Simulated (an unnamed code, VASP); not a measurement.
# Two plane-wave programs on MgBe

File INCAR:

```
SYSTEM = MgBe
PREC     = Accurate       ! precision mode
ENCUT    = 600            ! plane-wave cutoff, eV
EDIFF    = 1E-6           ! SCF threshold, eV
ISMEAR   = -1             ! smearing method
SIGMA    = 0.1            ! smearing width, eV
LREAL    = .FALSE.        ! projectors in reciprocal space
LASPH    = .TRUE.         ! aspherical terms in the spheres
NELM     = 80             ! most SCF steps
ALGO     = Normal         ! electronic algorithm
ISIF     = 3              ! what is computed and relaxed
LWAVE    = .FALSE.        ! write WAVECAR
LCHARG   = .FALSE.        ! write CHGCAR
GGA      = PE             ! functional
IBRION   = 2              ! ionic algorithm
NSW      = 60             ! ionic steps
EDIFFG   = -0.01          ! ionic threshold
```

KPOINTS

```
Automatic mesh
0
G
  6 6 6
  0 0 0
```

The input POSCAR:

```
MgBe
1.0
    3.0508990000      0.0000000000      0.0000000000
    0.0000000000      3.0508990000      0.0000000000
    0.0000000000      0.0000000000      3.0508990000
Be Mg
1 1
Direct
    0.5000000000      0.5000000000      0.5000000000
    0.0000000000      0.0000000000      0.0000000000
```

Input for the unnamed code:

```yaml
crystal:
  lattice:
    - [3.050899, 0.0, 0.0]
    - [0.0, 3.050899, 0.0]
    - [0.0, 0.0, 3.050899]
  atoms:
    - { symbol: Be, position: [0.5, 0.5, 0.5] }
    - { symbol: Mg, position: [0.0, 0.0, 0.0] }
  symmetry: { tolerance: 0.0003 }
kpoints:
  mp_grid: { grid: [6, 6, 6], shift: [0, 0, 0] }
magnetization:
  spin_polarized: false
scf:
  occupations: { method: fermi_dirac }
hamiltonian:
  pseudopotentials: { kind: paw }
  xc: pbe
basis:
  ecutwfc: 420
output:
  forces: true
  stress: true
  eigenvalues: true
relax:
  max_steps: 40
  cell: {}
```

The cell was built by a generator and needn't be a form met in nature.

Alike in both runs: task relaxation of cell and atoms; functional PBE; k mesh 6 × 6 × 6; no spin polarisation.

```csv
,VASP,unnamed code
version,VASP 6.6.1,unnamed code
potentials or method,"VASP PAW PBE potentials, release 64 (Be, Mg)",PAW plane waves
plane-wave cutoff (eV),600,420
occupations,"fermi-dirac, width 0.1 eV",fermi-dirac
valence electrons in the cell,4,12
```

The unnamed code gave:

```
gap on the k mesh at the Fermi level, each at its own relaxed structure (eV) : none
relaxed volume (Å³/atom)                                                     : 14.61
relaxed cell length with the largest relative difference (Å)                 : 3.080
energy change over the relaxation (meV/atom)                                 : -2
```

Problem. Estimate VASP's values.

Solution. gap on the k mesh at the Fermi level, each at its own relaxed structure (eV): none; relaxed volume (Å³/atom): 14.59; relaxed cell length with the largest relative difference (Å): 3.078; energy change over the relaxation (meV/atom): -2.

A gap of «none» marks a metal or a gap that the smearing closes. The two sets of potentials don't hold the same shells in valence.

Cost of the runs:

|  | unnamed code | VASP |
| --- | --- | --- |
| wall time | 1.9 s | not given |
| run on | 1 thread | 1 core |
| processor | Arm Neoverse V2 | AMD EPYC 9R45 (Zen 5) |
| launch command | `dft run input.yaml --threads 1 --pin off --max-ram 2560MiB --backend cpu --events-out ev --progress --plain --runs-dir out` | `mpirun -np 1 vasp_std > vasp.out` |

Each time is that of a single run on a shared host, so it is rough. The unnamed code's time covers its whole relaxation, of 4 steps. The unnamed code was a development build.
